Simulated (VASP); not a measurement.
These are MS2 meta-GGA, VASP's PBE PAW potentials (set 64) (plane waves; VASP) values and carry that method's errors.

Input for VASP

### INCAR
```
# general
SYSTEM  = PbSe
PREC    = Accurate
ENCUT   = 520
LREAL   = .FALSE.
LASPH   = .TRUE.

# electronic loop
EDIFF   = 1E-7
NELM    = 100
ALGO    = Normal
LMAXMIX = 4
LMIXTAU = .TRUE.

# smearing
ISMEAR  = 0
SIGMA   = 0.05

# functional
METAGGA = MS2

# ions
ISIF    = 2

# output
LWAVE   = .FALSE.
LCHARG  = .FALSE.
```

### KPOINTS
```
Automatic mesh
0
Gamma
8 8 8
0 0 0
```

**POSCAR**
```
PbSe
1.0
  0.0000000000   3.0672076517   3.0672076517
  3.0672076517   0.0000000000   3.0672076517
  3.0672076517   3.0672076517   0.0000000000
Pb Se
1 1
direct
  0.0000000000   0.0000000000   0.0000000000
  0.5000000000   0.5000000000   0.5000000000
```

POTCAR, in this order: Pb_d Se (PBE.64 set). Program: vasp_std.

Output of the run:

**OUTCAR**
```
 ion  position               nearest neighbor table
   1  0.000  0.000  0.000-   2 3.07   2 3.07   2 3.07   2 3.07   2 3.07   2 3.07
   2  0.500  0.500  0.500-   1 3.07   1 3.07   1 3.07   1 3.07   1 3.07   1 3.07
  LATTYP: Found a face centered cubic cell.
 ALAT       =     6.1344153034
 Subroutine PRICEL returns:
 Original cell was already a primitive cell.
 Subroutine GETGRP returns: Found 48 space group operations
The static configuration has the point symmetry O_h .
The dynamic configuration has the point symmetry O_h .
 Subroutine INISYM returns: Found 48 space group operations
 Subroutine IBZKPT returns following result:
 Found     29 irreducible k-points:

 Following reciprocal coordinates:
            Coordinates               Weight
  0.000000  0.000000  0.000000      1.000000
  0.125000  0.000000  0.000000      8.000000
  0.250000  0.000000  0.000000      8.000000
  0.375000  0.000000  0.000000      8.000000
  0.500000  0.000000  0.000000      4.000000
  0.125000  0.125000  0.000000      6.000000
  0.250000  0.125000  0.000000     24.000000
  0.375000  0.125000  0.000000     24.000000
  0.500000  0.125000  0.000000     24.000000
 -0.375000  0.125000  0.000000     24.000000
 -0.250000  0.125000  0.000000     24.000000
 -0.125000  0.125000  0.000000     12.000000
  0.250000  0.250000  0.000000      6.000000
  0.375000  0.250000  0.000000     24.000000
  0.500000  0.250000  0.000000     24.000000
 -0.375000  0.250000  0.000000     24.000000
 -0.250000  0.250000  0.000000     12.000000
  0.375000  0.375000  0.000000      6.000000
  0.500000  0.375000  0.000000     24.000000
 -0.375000  0.375000  0.000000     12.000000
  0.500000  0.500000  0.000000      3.000000
  0.375000  0.250000  0.125000     24.000000
  0.500000  0.250000  0.125000     48.000000
 -0.375000  0.250000  0.125000     24.000000
  0.500000  0.375000  0.125000     24.000000
 -0.375000  0.375000  0.125000     48.000000
 -0.250000  0.375000  0.125000     24.000000
 -0.375000  0.500000  0.125000     12.000000
 -0.250000  0.500000  0.250000      6.000000
   k-points           NKPTS =     29   k-points in BZ     NKDIM =     29   number of bands    NBANDS=     14
   number of dos      NEDOS =    301   number of ions     NIONS =      2
   total plane-waves  NPLWV =  32768
   dimension x,y,z NGX =    32 NGY =   32 NGZ =   32
   dimension x,y,z NGXF=    64 NGYF=   64 NGZF=   64
   ions per type =               1   1
   PREC   = accura    normal or accurate (medium, high low for compatibility)
   ISTART =      0    job   : 0-new  1-cont  2-samecut
   ICHARG =      2    charge: 1-file 2-atom 10-const
   ISPIN  =      1    spin polarized calculation?
   LNONCOLLINEAR =      F non collinear calculations
   LSORBIT =      F    spin-orbit coupling
   INIWAV =      1    electr: 0-lowe 1-rand  2-diag
   ENCUT  =  520.0 eV  38.22 Ry    6.18 a.u.   8.07  8.07  8.07*2*pi/ulx,y,z
   NELM   =    100;   NELMIN=  2; NELMDL= -5     # of ELM steps
   EDIFF  = 0.1E-06   stopping-criterion for ELM
   LREAL  =      F    real-space projection
   NLSPLINE    = F    spline interpolate recip. space projectors
   LMAXMIX     =    4 max onsite mixed and CHGCAR
   VOSKOWN=      0    Vosko Wilk Nusair interpolation
   EDIFFG = 0.1E-05   stopping-criterion for IOM
   NSW    =      0    number of steps for IOM
   NBLOCK =      1;   KBLOCK =      1    inner block; outer block
   IBRION =     -1    ionic relax: 0-MD 1-quasi-New 2-CG
   NFREE  =      0    steps in history (QN), initial steepest desc. (CG)
   ISIF   =      2    stress and relaxation
   ISYM   =      2    0-nonsym 1-usesym 2-fastsym
   TEIN   =    0.0    initial temperature
   TEBEG  =    0.0;   TEEND  =   0.0 temperature during run
   SMASS  =  -3.00    Nose mass-parameter (am)
...
```

OSZICAR:
```
       N       E                     dE             d eps       ncg     rms          rms(c)
DAV:   1     0.161256175815E+03    0.16126E+03   -0.89092E+03   826   0.131E+03
DAV:   2     0.775193396774E+01   -0.15350E+03   -0.14975E+03   848   0.332E+02
DAV:   3    -0.325918581567E+01   -0.11011E+02   -0.10871E+02  1076   0.960E+01
DAV:   4    -0.347118781531E+01   -0.21200E+00   -0.21188E+00   922   0.156E+01
DAV:   5    -0.347719386080E+01   -0.60060E-02   -0.60060E-02  1098   0.254E+00    0.561E+00
DAV:   6     0.113221601094E+02    0.14799E+02   -0.26534E+01   986   0.116E+02    0.310E+00
DAV:   7     0.107296471623E+02   -0.59251E+00   -0.57642E-01   812   0.119E+01    0.210E+00
DAV:   8     0.104422020487E+02   -0.28745E+00   -0.12202E+00   860   0.127E+01    0.760E-01
DAV:   9     0.107788308688E+02    0.33663E+00   -0.80972E-01   812   0.985E+00    0.549E-01
DAV:  10     0.107654982344E+02   -0.13333E-01   -0.59723E-02   920   0.453E+00    0.429E-01
DAV:  11     0.107705662434E+02    0.50680E-02   -0.57529E-02   962   0.487E+00    0.672E-02
DAV:  12     0.107692915216E+02   -0.12747E-02   -0.37315E-03   902   0.116E+00    0.764E-02
DAV:  13     0.107697240312E+02    0.43251E-03   -0.93317E-04   866   0.542E-01    0.333E-02
DAV:  14     0.107693896581E+02   -0.33437E-03   -0.32389E-04   854   0.310E-01    0.104E-02
DAV:  15     0.107693919675E+02    0.23094E-05   -0.58402E-05   860   0.930E-02    0.675E-03
DAV:  16     0.107693811814E+02   -0.10786E-04   -0.90129E-06   938   0.382E-02    0.315E-03
DAV:  17     0.107693829128E+02    0.17314E-05   -0.21081E-06  1034   0.219E-02    0.333E-03
DAV:  18     0.107693820185E+02   -0.89428E-06   -0.17129E-06   836   0.226E-02    0.197E-03
DAV:  19     0.107693805107E+02   -0.15078E-05   -0.48378E-07   866   0.105E-02    0.652E-04
DAV:  20     0.107693808023E+02    0.29164E-06   -0.84044E-08   592   0.496E-03    0.376E-04
DAV:  21     0.107693808818E+02    0.79409E-07   -0.50338E-09   436   0.111E-03
   1 F= 0.10769381E+02 E0= 0.10769381E+02  d E =-.779344E-10
```

OUTCAR:
```
------------------------ aborting loop because EDIFF is reached ----------------------------------------
  FORCE on cell =-STRESS in cart. coord.  units (eV):
  Direction    XX          YY          ZZ          XY          YZ          ZX
  --------------------------------------------------------------------------------------
  Total        0.0120570      0.0120570      0.0120570      0.0000000      0.0000000     -0.0000000
  in kB        0.3347277      0.3347277      0.3347277      0.0000000      0.0000000     -0.0000000
  external PRESSURE =       0.3347277 kB  Pullay stress =       0.0000000 kB
  volume of cell :       57.71
      direct lattice vectors                 reciprocal lattice vectors
     0.000000000  3.067207652  3.067207652    -0.163014721  0.163014721  0.163014721
     3.067207652  0.000000000  3.067207652     0.163014721 -0.163014721  0.163014721
     3.067207652  3.067207652  0.000000000     0.163014721  0.163014721 -0.163014721
  FREE ENERGIE OF THE ION-ELECTRON SYSTEM (eV)
  ---------------------------------------------------
  free  energy   TOTEN  =        10.7693808818 eV

  energy  without entropy=       10.7693808818  energy(sigma->0) =       10.76938088
```
(Selected blocks of OUTCAR.)

The compound is PbSe in the rock salt structure. It was relaxed first.
